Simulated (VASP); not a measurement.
Calculation: PBE0 hybrid, VASP's PBE PAW potentials (set 64) (plane waves; VASP).

VASP input:

### INCAR
```
# general
SYSTEM   = Bi2Se3
PREC     = Accurate
ENCUT    = 300   # plane-wave cut-off (eV)
LREAL    = F
LASPH    = T   # aspherical one-centre terms
ISYM     = 3

# electronic loop
EDIFF    = 1E-6   # SCF stop (eV)
NELM     = 100   # most electronic steps
ALGO     = Normal   # blocked Davidson
LMAXMIX  = 4   # l cut-off of mixed one-centre charges

# smearing
ISMEAR   = 0
SIGMA    = 0.05

# functional
GGA      = PE   # PBE
LHFCALC  = T
AEXX     = 0.25
HFRCUT   = -1
PRECFOCK = Fast

# ions
ISIF     = 2

# output
LWAVE    = F
LCHARG   = F
```

### POSCAR
```
Bi2Se3
1
    2.1401140000     1.2355950000    10.1877260000
   -2.1401140000     1.2355950000    10.1877260000
    0.0000000000    -2.4711910000    10.1877260000
Bi Se
2 3
Direct
  0.3984400000   0.3984400000   0.3984400000
  0.6015600000   0.6015600000   0.6015600000
  0.0000000000   0.0000000000   0.0000000000
  0.2157170000   0.2157170000   0.2157170000
  0.7842830000   0.7842830000   0.7842830000
```

**KPOINTS**
```
Automatic mesh
0
Gamma
3 3 3
0 0 0
```

POTCAR, in this order: Bi_d Se (PBE.64 set). Program: vasp_std.

At this cut-off the stress carries a Pulay error, which pulls relaxed volumes low. Unless said otherwise, spin-orbit coupling is left out, though it shifts the bands of the heavy elements here.

Question: Predict the energy per atom (σ→0), pressure, largest force, band gap (on the k-mesh).

Answer: 
```yaml
energy per atom (σ→0): -5.448 eV/atom
band gap (on the k-mesh): 1.79 eV
pressure: -7.19 GPa
largest_force: 1.032 eV/Å
```

File OSZICAR:
```
...
DAV:  14    -0.272409300239E+02    0.17105E-03   -0.11344E-04   416   0.103E-01    0.474E-02
DAV:  15    -0.272409241483E+02    0.58756E-05   -0.27129E-04   404   0.802E-02    0.264E-02
DAV:  16    -0.272409573928E+02   -0.33244E-04   -0.11878E-04   356   0.435E-02    0.225E-02
DAV:  17    -0.272409486851E+02    0.87077E-05   -0.42935E-06   324   0.231E-02    0.136E-02
DAV:  18    -0.272409494759E+02   -0.79073E-06   -0.14666E-05   320   0.194E-02    0.851E-03
DAV:  19    -0.272409512823E+02   -0.18065E-05   -0.61508E-06   368   0.107E-02    0.717E-03
DAV:  20    -0.272409508678E+02    0.41455E-06   -0.26010E-07   224   0.638E-03
   1 F= -.27240951E+02 E0= -.27240951E+02  d E =-.231217E-17
```

The structure is a computed database's Bi2Se3 entry with its cell scaled, and is stretched against the real crystal, which adds to the negative pressure and the large forces; how the phase stands against other phases isn't given here. The cell was not relaxed at this level. The k-mesh is coarse (spacing up to 0.57 per Å, 2π included), so the numbers may not be converged in it. The run is one of a series of settings (HFRCUT = -1, HFSCREEN removed against the base run), some of them coarse on purpose.
